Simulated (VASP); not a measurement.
Write the native input for VASP 6.6.1 that does the following.

```
Task                   : electrostatic potential
Functional             : PBE
Potentials or basis    : VASP PAW PBE potentials, release 64 (Al, P, Ga_d)
Cutoff                 : 520 eV
k mesh                 : 6 × 4 × 1
Occupations            : gaussian, width 0.05 eV
Spin                   : no spin polarisation
Further INCAR settings : ALGO = Normal; EDIFF = 1e-06
```

The structure of AlGaP2 (an interface model) lies in POSCAR:

```
AlGaP2                                  
1.0
    3.8624266839      0.0000000000      0.0000000000
    0.0000000000      5.4622962000      0.0000000000
    0.0000000000      0.0000000000     31.2861641899
  Al              P               Ga            
     8    16     8
Direct
     0.0000000000000000    0.0006450094019089    0.0008542307129999
     0.5000000000000000    0.5010460949033271    0.0632232453013726
     0.0000000000000000    0.0010552490878087    0.1257763101257863
     0.5000000000000000    0.5012291936236304    0.1883855197117704
     0.0000000000000000    0.0013074255752560    0.2510835884658372
     0.5000000000000000    0.5012338193598910    0.3137709375688721
     0.0000000000000000    0.0011094357707656    0.3764293200971095
     0.5000000000000000    0.5006207592414814    0.4388373133890299
     0.0000000000000000    0.2494490656360523    0.0632812884432243
     0.5000000000000000    0.7497408939608052    0.0008469364790988
     0.0000000000000000    0.2489688088062955    0.1883839073921761
     0.5000000000000000    0.7492158259543332    0.1257478888090978
     0.0000000000000000    0.2490261250154848    0.3138014947628013
     0.5000000000000000    0.7489225756015909    0.2510810906541147
     0.0000000000000000    0.2497899570995188    0.4388349489476494
     0.5000000000000000    0.7493118838121823    0.3763762908965280
     0.0000000000000000    0.2492121797535017    0.5639169059689511
     0.5000000000000000    0.7484423639399811    0.5012542634007524
     0.0000000000000000    0.2493346480836509    0.6887550024479027
     0.5000000000000000    0.7491685106655125    0.6264059459456440
     0.0000000000000000    0.2493239762997567    0.8133407407139214
     0.5000000000000000    0.7493657938798431    0.7510722258304968
     0.0000000000000000    0.2483912831458646    0.9383654936925317
     0.5000000000000000    0.7493137080296582    0.8757211309905596
     0.0000000000000000    0.0005810271892658    0.5014706745481868
     0.5000000000000000    0.5009380847815168    0.5639256267986609
     0.0000000000000000    0.0005933012977438    0.6263831517324268
     0.5000000000000000    0.5004225959316622    0.6887772478651053
     0.0000000000000000    0.0003476452469381    0.7510511374472070
     0.5000000000000000    0.5003942217172054    0.8133694844581375
     0.0000000000000000    0.0008422011238758    0.8757226372341895
     0.5000000000000000    0.5006563360636908    0.9381374631678576
```

The input as run:

INCAR

```
SYSTEM = AlGaP2
ALGO = Normal ; EDIFF = 1E-6
ENCUT = 520 ; GGA = PE
ISIF = 2 ; ISMEAR = 0
KPAR = 8 ; LASPH = .TRUE.
LCHARG = .TRUE. ; LREAL = .FALSE.
LVHAR = .TRUE. ; LWAVE = .FALSE.
NELM = 100 ; PREC = Accurate
SIGMA = 0.05
```

KPOINTS

```
k-points
0
G
  6 4 1
  0 0 0
```

Potentials or basis: VASP PAW PBE potentials, release 64 (Al, P, Ga_d).

The run is started by

```sh
$ cat potpaw_PBE.64/Al/POTCAR potpaw_PBE.64/P/POTCAR potpaw_PBE.64/Ga_d/POTCAR > POTCAR
$ mpirun -np 8 vasp_std > vasp.out
```

It gave:

```
Pressure               : 0.9 GPa
Largest force          : 0.020 eV/Å
Band gap on the k mesh : 1.27 eV, direct
```

Wall time 4.5 min on 8 MPI ranks on AMD EPYC 9R45 96-Core Processor (Zen 5) (shared host), peak memory 1.1 GiB a rank.
